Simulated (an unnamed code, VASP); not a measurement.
**Cross-check of PtSe2 between VASP and the unnamed code**

Wanted: the spread between two codes on one cell, functional and k mesh. The cell is generated by rule, not measured, and may not be a known phase. The cell is taken from a series of runs on this material, whose earlier steps may have relaxed, scaled, displaced or heated it; both programs get it as it stands.

Method: plane waves, with VASP 6.6.1 beside it; LDA, in the unnamed code.

The structure was built from a prototype and need not be the compound's stable phase.

## (1) The structure

It takes space group P2/m (No. 10, monoclinic). The conventional cell has a = 5.634 Å, b = 3.963 Å, c = 11.268 Å, α = 90.00°, β = 90.00°, γ = 90.00°. Nearest to Pt lie 6 Se at 2.50 Å. Nearest to Pt lie 6 Se at 2.49 to 2.52 Å. Pt has 6 Se at 2.30 to 2.64 Å nearest. Se has 3 Pt at 2.50 to 2.57 Å nearest. Nearest to Se lie 3 Pt at 2.52 to 2.58 Å. Se has 3 Pt at 2.50 to 2.64 Å nearest. Farther neighbours and most contacts between anions are not listed.

Structure file:

```xyz
12
Lattice="0.0000 0.0000 3.9630 5.6340 0.0000 0.0000 0.0000 11.2681 0.0000" Properties=species:S:1:pos:R:3 pbc="T T T"
Pt    0.0000    0.0000    0.0000
Pt    0.0000    5.6340    0.0000
Pt    2.6749    2.9444    1.9815
Pt    2.9591    8.3237    1.9815
Se    2.0597    1.4234    0.0000
Se    1.4319    7.7023    0.0000
Se    4.2021    3.5658    0.0000
Se    3.5743    9.8447    0.0000
Se    4.5917    1.1230    1.9815
Se    4.5340    6.6534    1.9815
Se    1.1001    4.6147    1.9815
Se    1.0423   10.1450    1.9815
```

## (2) VASP: single point, LDA, pair 1

A single point takes one fixed geometry, so differences don't come from the geometry; what else differs is listed under the comparison.

Lines of VASP's logs that name or quote its potential files are left out.

Input file INCAR:

```
SYSTEM = PtSe2
PREC = Accurate
ENCUT = 500
EDIFF = 1E-06
NELM = 120
ISMEAR = 1
SIGMA = 0.2
LREAL = .FALSE.
ALGO = Normal
GGA = PW92
NBANDS = 56
LASPH = .TRUE.
LORBIT = 11
LWAVE = .FALSE.
LCHARG = .FALSE.
ISIF = 2
GGA_COMPAT = .FALSE.
KPAR = 2
```

Input file POSCAR:

```
PtSe2
1.0
    0.0000000000      0.0000000000      3.9630057640
    5.6340289577      0.0000000000      0.0000000000
    0.0000000000     11.2680579154      0.0000000000
Pt Se
4 8
Direct
    0.0000000000      0.0000000000      0.0000000000
    0.0000000000      0.0000000000      0.5000000000
    0.5000000000      0.4747843212      0.2613032998
    0.5000000000      0.5252156788      0.7386967002
    0.0000000000      0.3655847312      0.1263195851
    0.0000000000      0.2541581168      0.6835518389
    0.0000000000      0.7458418832      0.3164481611
    0.0000000000      0.6344152688      0.8736804149
    0.5000000000      0.8149948104      0.0996663340
    0.5000000000      0.8047480376      0.5904622420
    0.5000000000      0.1952519624      0.4095377580
    0.5000000000      0.1850051896      0.9003336660
```

Input file KPOINTS:

```
Automatic mesh
0
Gamma
10 6 4
0 0 0
```

PAW data sets: Pt and Se (LDA family, release 64).

The run is started by

```console
> mpirun -np 2 vasp_std
```

Numbers of over 12 decimals in the logs are rounded to 6 here.

Output:

```text
[banner, memory and clock lines left out]
running    2 mpi-ranks, on    1 nodes
 distrk:  each k-point on    1 cores,    2 groups
 distr:  one band on    1 cores,    1 groups

 POSCAR found type information on POSCAR PtSe
 POSCAR found :  2 types and      12 ions
|                                                                             |
|               ----> ADVICE to this user running VASP <----                  |
|                                                                             |
|     You enforced a specific xc type in the INCAR file but a different       |
|     [... a line on the potential file left out ...]
|     I HOPE YOU KNOW WHAT YOU ARE DOING!                                     |
|                                                                             |

 LDA part: xc-table for (Slater(with rela. corr.)+PW92), standard interpolation
 POSCAR, INCAR and KPOINTS ok, starting setup
 FFT: planning ... GRIDC
 FFT: planning ... GRID_SOFT
 FFT: planning ... GRID
 WAVECAR not read
 entering main loop
       N       E                     dE             d eps       ncg     rms          rms(c)
DAV:   1     0.505750209405E+03    0.50575E+03   -0.38934E+04  9416   0.136E+03
DAV:   2    -0.289085900933E+02   -0.53466E+03   -0.51549E+03 11008   0.261E+02
DAV:   3    -0.670569952761E+02   -0.38148E+02   -0.36761E+02 11192   0.664E+01
DAV:   4    -0.678871734023E+02   -0.83018E+00   -0.82559E+00 10912   0.105E+01
DAV:   5    -0.679049958412E+02   -0.17822E-01   -0.17812E-01 11264   0.142E+00    0.264E+01
DAV:   6    -0.657694273625E+02    0.21356E+01   -0.24564E+01 10560   0.267E+01    0.194E+01
DAV:   7    -0.646967816358E+02    0.10726E+01   -0.86464E+00 10664   0.159E+01    0.879E+00
DAV:   8    -0.648126488182E+02   -0.11587E+00   -0.46472E+00 11176   0.104E+01    0.566E+00
DAV:   9    -0.644068116363E+02    0.40584E+00   -0.22176E+00 10864   0.732E+00    0.139E+00
DAV:  10    -0.643877462356E+02    0.19065E-01   -0.13326E-01 10512   0.186E+00    0.441E-01
DAV:  11    -0.643871056486E+02    0.64059E-03   -0.89684E-03 10864   0.397E-01    0.222E-01
DAV:  12    -0.643869210397E+02    0.18461E-03   -0.12626E-03 10672   0.211E-01    0.131E-01
DAV:  13    -0.643868617937E+02    0.59246E-04   -0.35468E-04 10568   0.131E-01    0.329E-02
DAV:  14    -0.643868595128E+02    0.22809E-05   -0.55159E-05 10584   0.402E-02    0.176E-02
DAV:  15    -0.643868577356E+02    0.17772E-05   -0.48438E-06 10472   0.941E-03    0.917E-03
DAV:  16    -0.643868571510E+02    0.58463E-06   -0.19148E-06  6304   0.760E-03
   1 F= -.64386857E+02 E0= -.64383719E+02  d E =-.941434E-02
```

From OUTCAR (step 2):

```text
ion  position               nearest neighbor table
   1  0.000  0.000  0.000-   5 2.50   8 2.50   9 2.50  12 2.50   9 2.50  12 2.50
   2  0.000  0.000  0.500-  10 2.49  11 2.49  10 2.49  11 2.49   6 2.52   7 2.52
   3  0.500  0.475  0.261-  11 2.30   5 2.57   5 2.57   7 2.58   7 2.58   9 2.64
   4  0.500  0.525  0.739-  10 2.30   8 2.57   8 2.57   6 2.58   6 2.58  12 2.64
   5  0.000  0.366  0.126-   1 2.50   3 2.57   3 2.57
   6  0.000  0.254  0.684-   2 2.52   4 2.58   4 2.58
   7  0.000  0.746  0.316-   2 2.52   3 2.58   3 2.58
   8  0.000  0.634  0.874-   1 2.50   4 2.57   4 2.57
   9  0.500  0.815  0.100-   1 2.50   1 2.50   3 2.64
  10  0.500  0.805  0.590-   4 2.30   2 2.49   2 2.49
  11  0.500  0.195  0.410-   3 2.30   2 2.49   2 2.49
  12  0.500  0.185  0.900-   1 2.50   1 2.50   4 2.64

  LATTYP: Found a simple orthorhombic cell.
 ALAT       =     3.9630057640
 B/A-ratio  =     1.4216555042
 C/A-ratio  =     2.8433110085

 Subroutine GETGRP returns: Found  4 space group operations
 (whereof  4 operations were pure point group operations)

The static configuration has the point symmetry C_2h.

 Found     84 irreducible k-points:

   k-points           NKPTS =     84   k-points in BZ     NKDIM =     84   number of bands    NBANDS=     56

   dimension x,y,z NGX =    30 NGY =   42 NGZ =   84
   dimension x,y,z NGXF=    60 NGYF=   84 NGZF=  168

   ENCUT  =  500.0 eV  36.75 Ry    6.06 a.u.   7.23 10.27 20.54*2*pi/ulx,y,z

   NELECT =      88.0000    total number of electrons

 k-points in reciprocal lattice and weights: Automatic mesh
   0.00000000  0.00000000  0.00000000       0.004
   0.10000000  0.00000000  0.00000000       0.008
   0.20000000  0.00000000  0.00000000       0.008
   0.30000000  0.00000000  0.00000000       0.008
   0.40000000  0.00000000  0.00000000       0.008
   0.50000000  0.00000000  0.00000000       0.004
   0.00000000  0.16666667  0.00000000       0.008
   0.10000000  0.16666667  0.00000000       0.017
   0.20000000  0.16666667  0.00000000       0.017
[...]
0.40000000  0.50000000  0.50000000       0.008
   0.50000000  0.50000000  0.50000000       0.004

 average (electrostatic) potential at core
       1 -69.0872       2 -69.2465       3 -69.0616       4 -69.0616       5 -59.4208
       6 -59.3603       7 -59.3603       8 -59.4208       9 -59.2263      10 -59.4273
      11 -59.4273      12 -59.2263

 E-fermi :   5.6560

 k-point     1 :       0.0000    0.0000    0.0000
  band No.  band energies     occupation
    ...
     38       4.3027      2.00000
     39       4.5842      2.00000
     40       4.9392      2.00000
     41       5.0320      2.00009
     42       5.2878      2.02580
     43       5.7912      0.09779
     44       5.9818     -0.04347
     45       6.2451     -0.00025
     46       6.7657     -0.00000
     47       7.0765     -0.00000
    ...

 k-point     2 :       0.1000    0.0000    0.0000
  band No.  band energies     occupation
    ...
     40       4.9125      2.00000
     41       4.9671      2.00001
     42       5.1597      2.00251
     43       5.6004      1.45133
     44       5.6228      1.27722
     45       6.1962     -0.00090
     46       6.9017     -0.00000
     47       7.0011     -0.00000
     48       7.0460     -0.00000
     49       7.3670     -0.00000
    ...

 k-point     3 :       0.2000    0.0000    0.0000
  band No.  band energies     occupation
    ...
     40       4.6387      2.00000
     41       5.1192      2.00098
     42       5.2149      2.00778
     43       5.2336      2.01094
     44       5.3049      2.03237
     45       6.0264     -0.02502
     46       6.5958     -0.00000
     47       6.7554     -0.00000
     48       6.7653     -0.00000
     49       6.8009     -0.00000
    ...

  Total       -0.3361233      0.0723515     -5.7998088     -5.2318443      0.0000000      0.0000000
  in kB       -2.1405054      0.4607502    -36.9344306    -33.3175105      0.0000000      0.0000000
  external PRESSURE =     -12.8713953 kB  Pullay stress =       0.0000000 kB

  energy-cutoff  :      500.00
  volume of cell :      251.59
      direct lattice vectors                 reciprocal lattice vectors
     0.000000000  0.000000000  3.963005764     0.000000000  0.000000000  0.252333723
     5.634028958  0.000000000  0.000000000     0.177492875  0.000000000  0.000000000
     0.000000000 11.268057915  0.000000000     0.000000000  0.088746438  0.000000000

 POSITION                                       TOTAL-FORCE (eV/Angst)
 -----------------------------------------------------------------------------------
      0.00000      0.00000      0.00000         0.000000     -0.000000      0.000000
      0.00000      5.63403      0.00000         0.000000     -0.000000      0.000000
      2.67495      2.94438      1.98150         1.441655     -1.596206      0.000000
      2.95908      8.32368      1.98150        -1.441655      1.596206      0.000000
      2.05971      1.42338      0.00000        -0.171553      0.541458      0.000000
      1.43193      7.70230      0.00000         0.512736     -0.164162      0.000000
      4.20209      3.56576      0.00000        -0.512736      0.164162      0.000000
      3.57431      9.84468      0.00000         0.171553     -0.541458      0.000000
      4.59170      1.12305      1.98150         0.123271      0.207858      0.000000
      4.53397      6.65336      1.98150         0.200270     -0.670122      0.000000
      1.10006      4.61470      1.98150        -0.200270      0.670122     -0.000000
      1.04232     10.14501      1.98150        -0.123271     -0.207858      0.000000
 -----------------------------------------------------------------------------------
    total drift:                               -0.000000      0.000000      0.000000

  FREE ENERGIE OF THE ION-ELECTRON SYSTEM (eV)
  ---------------------------------------------------
  free  energy   TOTEN  =       -64.3868571510 eV

  energy  without entropy=      -64.3774428124  energy(sigma->0) =      -64.38371904

 total charge
# of ion       s       p       d       tot
------------------------------------------
    1        0.665   0.651   8.090   9.406
    2        0.667   0.661   8.092   9.420
    3        0.658   0.621   8.080   9.359
    4        0.658   0.621   8.080   9.359
    5        1.510   2.163   0.067   3.739
    6        1.506   2.172   0.063   3.741
    7        1.506   2.172   0.063   3.741
    8        1.510   2.163   0.067   3.739
    9        1.502   2.198   0.067   3.767
   10        1.476   2.266   0.095   3.837
   11        1.476   2.266   0.095   3.837
   12        1.502   2.198   0.067   3.767
--------------------------------------------------
tot         14.637  20.151  32.925  67.713

[... 3 further parts left out ...]
```

The run ends at a pressure of -1.29 GPa, with forces up to 2.2 eV/Å.

## (3) the unnamed code: single point, LDA, pair 1

The unnamed code runs on its default PAW (the set named soft_2) files.

The same cell, functional (in two slightly different forms), mesh and smearing now go to the unnamed code, which takes its cutoff from its data sets.

Input file input.yaml:

```yaml
crystal:
  lattice:
    - [0.0, 0.0, 3.963005764]
    - [5.6340289577, 0.0, 0.0]
    - [0.0, 11.2680579154, 0.0]
  atoms:
    - { symbol: Pt, position: [0.0, 0.0, 0.0] }
    - { symbol: Pt, position: [0.0, 0.0, 0.5] }
    - { symbol: Pt, position: [0.5, 0.4747843212, 0.2613032998] }
    - { symbol: Pt, position: [0.5, 0.5252156788, 0.7386967002] }
    - { symbol: Se, position: [0.0, 0.3655847312, 0.1263195851] }
    - { symbol: Se, position: [0.0, 0.2541581168, 0.6835518389] }
    - { symbol: Se, position: [0.0, 0.7458418832, 0.3164481611] }
    - { symbol: Se, position: [0.0, 0.6344152688, 0.8736804149] }
    - { symbol: Se, position: [0.5, 0.8149948104, 0.099666334] }
    - { symbol: Se, position: [0.5, 0.8047480376, 0.590462242] }
    - { symbol: Se, position: [0.5, 0.1952519624, 0.409537758] }
    - { symbol: Se, position: [0.5, 0.1850051896, 0.900333666] }
kpoints:
  mp_grid: { grid: [10, 6, 4] }
hamiltonian:
  xc: lda
scf:
  occupations: { method: methfessel_paxton, width: 0.2 }
output:
  forces: true
  stress: true
  eigenvalues: true
```

The run is started by

```console
> dft run input.yaml --threads 8 --pin off --max-ram 14336MiB --backend cpu --events-out ev --progress --plain --runs-dir out
```

Output:

```text
Engine: dft, aarch64-unknown-linux-gnu
Pseudopotentials: kind: paw
Pseudopotential: Pt, paw, valence charge 18, recommended cutoff 420 eV (normal), Pt.paw
Pseudopotential: Se, paw, valence charge 16, recommended cutoff 420 eV (normal), Se.paw
Functional definition: SPW92
  exchange = slater_x
  correlation = pw_c
Crystal: 12 atoms, lattice volume = 251.590 Å³
Basis set: ecut = 420 eV, 4919 PW (Γ)
Bands: 120, of which v1, the nominal top of the filled ones, is band 100 counted from 1 (99 counted from 0)
Symmetry: 4 space group operations
Space group: P2/m (ITA 10), of the structure as read, at distance tolerance 6.3e-5 Å
k-points: 84 of 240
Non-local potential: Pt, projectors of the file, l = 0: 3, l = 1: 2, l = 2: 2, l = 3: 1
Non-local potential: Se, projectors of the file, l = 0: 2, l = 1: 2, l = 2: 3, l = 3: 1
PAW form: soft (Blöchl's): semilocal exchange-correlation on the pseudo side does not see the compensation charge
PAW frozen core: Pt, regenerated for the run's functional, and the local potential with it (the file was generated under x = pbe(κ = 0.804, μ = 0.219515), c = pbe(β = 0.066725))
PAW frozen core: Se, regenerated for the run's functional, and the local potential with it (the file was generated under x = pbe(κ = 0.804, μ = 0.219515), c = pbe(β = 0.066725))
PAW one-centre angular grid: Pt, 590 points (default); XC on 64 Gauss nodes
PAW one-centre angular grid: Se, 590 points (default); XC on 64 Gauss nodes
Initial density: superposition of atomic densities (neutral atoms: chi_scale 0, normalization atom), corrected by the library's trained network
Initial wavefunctions: pseudopotential atomic-orbital guess
Functional: x = slater, c = lda
SCF iter   1: F=—  HF=-92047.141021 eV  |F-HF|=—  |Δ(HF+E_count)|=         —  Δρ=6.49e-3  dr2=5.33e-2  ethr=1.77e-3  ⟨swp⟩=5.2  Hψ=34022  notcnv=0  defer=24
preconditioner: auto → LDOS  [metal: Δε(μ)=0.002 eV  Ē_g=9.859 eV  σ=0.200 eV  W_gap=0.01  n_scr=78 (ndim 8)  ℏωp=22.0 eV  f_vac=0.056  D(μ)=8.64/eV (n_scr^D=62)  β→1.0]
SCF iter   2: F=—  HF=-92047.132792 eV  |F-HF|=—  |Δ(HF+E_count)|=   8.23e-3  S|Δr|=    0.00e0  Δρ=1.87e-3  dr2=1.03e-2  ethr=2.67e-5  ⟨swp⟩=2.0  Hψ=19519  notcnv=0  defer=24
SCF iter   3: F=—  HF=-92047.128666 eV  |F-HF|=—  |Δ(HF+E_count)|=   4.13e-3  S|Δr|=    0.00e0  Δρ=5.47e-4  dr2=1.26e-3  ethr=5.16e-6  ⟨swp⟩=2.0  Hψ=16965  notcnv=0  defer=24
SCF iter   4: F=—  HF=-92047.128181 eV  |F-HF|=—  |Δ(HF+E_count)|=   4.85e-4  S|Δr|=    0.00e0  Δρ=1.60e-4  dr2=9.54e-5  ethr=6.29e-7  ⟨swp⟩=2.0  Hψ=16206  notcnv=0  defer=24
SCF iter   5: F=—  HF=-92047.128072 eV  |F-HF|=—  |Δ(HF+E_count)|=   1.10e-4  S|Δr|=    0.00e0  Δρ=7.36e-5  dr2=2.38e-5  ethr=4.77e-8  ⟨swp⟩=2.0  Hψ=13353  notcnv=0  defer=24
SCF iter   6: F=—  HF=-92047.128067 eV  |F-HF|=—  |Δ(HF+E_count)|=   4.61e-6  S|Δr|=    0.00e0  Δρ=3.27e-5  dr2=4.16e-6  ethr=1.19e-8  ⟨swp⟩=2.0  Hψ=12368  notcnv=0  defer=24
SCF iter   7: F=—  HF=-92047.128067 eV  |F-HF|=—  |Δ(HF+E_count)|=   6.97e-7  S|Δr|=    0.00e0  Δρ=1.56e-5  dr2=1.38e-6  ethr=2.08e-9  ⟨swp⟩=2.0  Hψ=12265  notcnv=0  defer=24
SCF iter   8: F=—  HF=-92047.128066 eV  |F-HF|=—  |Δ(HF+E_count)|=   2.13e-7  S|Δr|=    0.00e0  Δρ=6.20e-6  dr2=1.80e-7  ethr=6.91e-10  ⟨swp⟩=2.0  Hψ=12041  notcnv=0  defer=24
SCF iter   9: F=-92047.128066 eV  HF=-92047.128066 eV  |F-HF|=1.12e-8  |Δ(HF+E_count)|=   3.41e-8  S|Δr|=    0.00e0  Δρ=1.56e-6  dr2=1.35e-8  ethr=5.00e-11  ⟨swp⟩=9.2  Hψ=40991  notcnv=0
SCF 1 converged in 9 iterations: F = -92047.128066 eV  dr2 = 1.35e-8
  greatest PAW one-centre occupation: 1.000 electrons in one spin orbital (limit 2), on the Se atom at site 10 (counted from 0), in its partial waves of l = 2
SCF converged after 9 iterations
Stability not checked: this state was not tested for a lower state beside it, because cold or Methfessel-Paxton smearing, or corrected tetrahedra, fill the levels in a way that the test cannot read (fill_not_monotonic; see scf.lower_state_search)
Free energy (F): -92047.128066 eV
Harris-Foulkes:  -92047.128066 eV  (|F-HF|=1.12e-8)
Internal energy: -92047.118652 eV  (E = F + TS)
E sigma→0 (E₀):  -92047.125713 eV
Entropy (-TS):   -0.009414 eV (-0.785 meV/atom)
Fermi energy:    11.916260 eV
--- Per-component energies (eV) ---
  E_band       = -4043.334196
  E_kinetic    = 3503.682767
  E_local      = -27554.527713  (includes V_loc(G=0)·N_el)
  E_nonlocal   = -3874.510013
  E_hartree    = 12683.709398
  E_xc         = -1869.456436
  E_vxc        = -1997.799160  (∫ρ·V_xc dr)
  E_paw        = -51334.509940  (= ΣΔE_a)
  E_vpaw       = 512.408744  (= ΣTr[D̂ρ^β])
  E_aug_tail   = -0.004229  (compensation charges beyond the density's cutoff)
  E_ewald      = -23621.096861
  E_core_change = 19.594376  (= ΣΔE_core)
  E_smearing   = -0.009414  (= −TS)
  E_closure    = -0.000000  (closes the sum)
  Σ components = -92047.128066   (vs F -92047.128066, Δ=0.00e0)
--- Forces (eV/Å), atoms counted from 1 ---
  atom   1  Pt     0.00000000     0.00000000     0.00000000
  atom   2  Pt     0.00000000     0.00000000     0.00000000
  atom   3  Pt     1.42947645    -1.58811517     0.00000000
  atom   4  Pt    -1.42947645     1.58811517     0.00000000
  atom   5  Se    -0.17953332     0.54841541     0.00000000
  atom   6  Se     0.52035597    -0.17137532     0.00000000
  atom   7  Se    -0.52035597     0.17137532     0.00000000
  atom   8  Se     0.17953332    -0.54841541     0.00000000
  atom   9  Se     0.13418503     0.19653479     0.00000000
  atom  10  Se     0.18852784    -0.66094256     0.00000000
  atom  11  Se    -0.18852784     0.66094256     0.00000000
  atom  12  Se    -0.13418503    -0.19653479     0.00000000
  max |Σ_I F_I| component: 2.22e-16 eV/Å
--- Stress (GPa, compression-positive) ---
       -0.446169      -3.308213       0.000000
       -3.308213      -0.195129       0.000000
        0.000000       0.000000      -3.982431
  P = ⅓ Tr σ = -1.5412 GPa (-15.412 kbar)
--- Band table (eV; the first three rows and the last of 84) ---
  k-point 0: bands = [... 96 lower, 11.2940, 11.5459, 12.0462, 12.2357, 12.5020, 13.0284, 13.3364, 13.5046, ... 16 higher]
  k-point 1: bands = [... 96 lower, 11.4615, 11.5028, 11.8121, 12.1155, 12.4761, 13.0476, 13.1952, 13.4544, ... 16 higher]
  k-point 2: bands = [... 96 lower, 11.4263, 11.4490, 11.7492, 11.8785, 12.6497, 12.8882, 13.0753, 13.3913, ... 16 higher]
  k-point 83: bands = [... 96 lower, 10.9467, 11.0250, 11.0649, 11.6281, 11.9221, 12.0861, 12.1517, 12.8052, ... 16 higher]
```

Elapsed: 33 s, on 8 threads of Arm Neoverse N1, shared host; peak memory 2.4 GiB.

Reading the cycles: dr2 is the Hartree energy of the density residual (eV), the measure of convergence; HF is the Harris–Foulkes estimate of the energy, which meets the free energy F at convergence.

The run ends at a pressure of -1.54 GPa, with forces up to 2.1 eV/Å.

## (4) Side by side

Known differences besides the potentials themselves: the data sets hold 200 valence electrons in the unnamed code (on its default PAW (the set named soft_2) files) and 88 in VASP; the cutoff is 420 eV in the unnamed code and 500 eV in VASP; VASP's log shows a relativistic correction to its local exchange, the unnamed code's none. Total energies have different zeros and are not compared.

The two programs side by side:

```
      quantity  unnamed  VASP  difference
pressure (GPa)   -1.54  -1.29       -0.25
```

Forces on 9 of the 12 atoms, those with the largest forces and the largest differences (eV/Å; atoms numbered as in POSCAR):

```
atom        unnamed x, y, z           VASP x, y, z
 Pt3   1.429, -1.588, 0.000   1.442, -1.596, 0.000
 Pt4   -1.429, 1.588, 0.000   -1.442, 1.596, 0.000
 Se5   -0.180, 0.548, 0.000   -0.172, 0.541, 0.000
 Se6   0.520, -0.171, 0.000   0.513, -0.164, 0.000
 Se8   0.180, -0.548, 0.000   0.172, -0.541, 0.000
 Se9    0.134, 0.197, 0.000    0.123, 0.208, 0.000
Se10   0.189, -0.661, 0.000   0.200, -0.670, 0.000
Se11   -0.189, 0.661, 0.000   -0.200, 0.670, 0.000
Se12  -0.134, -0.197, 0.000  -0.123, -0.208, 0.000
```

The forces differ by 7.1 meV/Å r.m.s., which is 1.3 % of the r.m.s. force of 0.567 eV/Å (both taken over all components).

(Continued in part 2 of 2.)

[Lines on the potential files, build, host, timing and source positions are cut from VASP's logs without a mark.]

[Logs are printed without paths, hosts, clocks, repeated set-up lines and the standing remarks that a program may print on its own settings, such as how far it seeks lower states.]

[Hosts, paths, dates, database ids (printed as entryN), source tags and the programs' standing remarks are cut or masked in the printed files.]

[VASP runs that did not converge can be left out without a line of their own.]
